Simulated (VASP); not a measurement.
Set up this calculation in VASP 6.6.1, as the native input.

```yaml
Task: single point
Functional: revPBE
Potentials_or_basis: VASP PAW PBE potentials, release 64 (Bi_d, Rb_sv, Na_pv, F)
Cutoff: 520 eV
k_mesh: 3 × 3 × 1
Occupations: fermi-dirac, width 0.05 eV
Spin: collinear spin, zero start
Starting_moments: "[0.0, 0.0, 0.0, 0.0, 0.0, 0.0, 0.0, 0.0, 0.0, 0.0] μB"
Dipole_correction: no
Further_INCAR_settings: ALGO = Normal; EDIFF = 1e-07; NBANDS = 56
```

The structure of Rb2NaBiF6 lies in POSCAR:

```
Rb2NaBiF6
1.0
   -6.2733740000      0.0000000000      0.0000000000
   -3.1564300000      5.4484020000      0.0000000000
    0.0000000000      0.0000000000    -13.0542930000
Bi Rb Na F
1 2 1 6
Direct
    0.8397730800      0.9146746147      0.8701833182
    0.5226763682      0.5806219879      0.7592870790
    0.2162066502      0.2131331352      0.9578059111
    0.1945497689      0.2172240595      0.6526718835
    0.7396971677      0.6639675266      0.9655447446
    0.5075747535      0.0194231263      0.7536245739
    0.0816303645      0.9979540790      0.7512285805
    0.2072900350      0.7354483021      0.9357317934
    0.0646229915      0.5622246670      0.7472223888
    0.7136272812      0.2802708023      0.9385197651
```

The cell was built by a generator and needn't be a form met in nature.

One way to write it, as run:

INCAR

```
SYSTEM = Rb2NaBiF6
PREC     = Accurate       ! precision mode
ENCUT    = 520            ! plane-wave cutoff, eV
EDIFF    = 1E-7           ! SCF threshold, eV
ISMEAR   = -1             ! smearing method
SIGMA    = 0.05           ! smearing width, eV
LREAL    = .False.        ! projectors in reciprocal space
LASPH    = .True.         ! aspherical terms in the spheres
NELM     = 150            ! most SCF steps
ALGO     = Normal         ! electronic algorithm
ISIF     = 2              ! what is computed and relaxed
LWAVE    = .False.        ! write WAVECAR
LCHARG   = .False.        ! write CHGCAR
ISPIN    = 2              ! spin polarisation
MAGMOM   = 0 0 0 0 0 0 0 0 0 0 ! initial moments
LORBIT   = 11             ! projections on sites
GGA      = RE             ! functional
NBANDS   = 56             ! bands
```

KPOINTS

```
Automatic mesh
0
Gamma
  3 3 1
  0 0 0
```

Potentials or basis: VASP PAW PBE potentials, release 64 (Bi_d, Rb_sv, Na_pv, F).

The run is started by

```sh
$ cat potpaw_PBE.64/Bi_d/POTCAR potpaw_PBE.64/Rb_sv/POTCAR potpaw_PBE.64/Na_pv/POTCAR potpaw_PBE.64/F/POTCAR > POTCAR
$ mpirun -np 1 vasp_std > vasp.out
```

Results of the run:

The largest force is 1.578 eV/Å, the band gap on the k mesh is 2.86 eV, indirect (least direct gap 3.43 eV) and the net moment is 0.00 μB per cell. The valence electrons inside the program's atomic spheres are Bi 12.45; Rb 7.32, 7.31; Na 6.02; F 6.05, 6.09, 6.08, 6.07.

Caveat: the PAW data sets were made with another functional, which shifts forces and pressure a little; spin-orbit coupling is left out, which as a rule narrows the gap of such compounds by several tenths of an eV.

Run time: 8.4 min on 1 thread of Intel(R) Xeon(R) Platinum 8488C (Sapphire Rapids), on a shared host, peak memory 0.79 GiB.
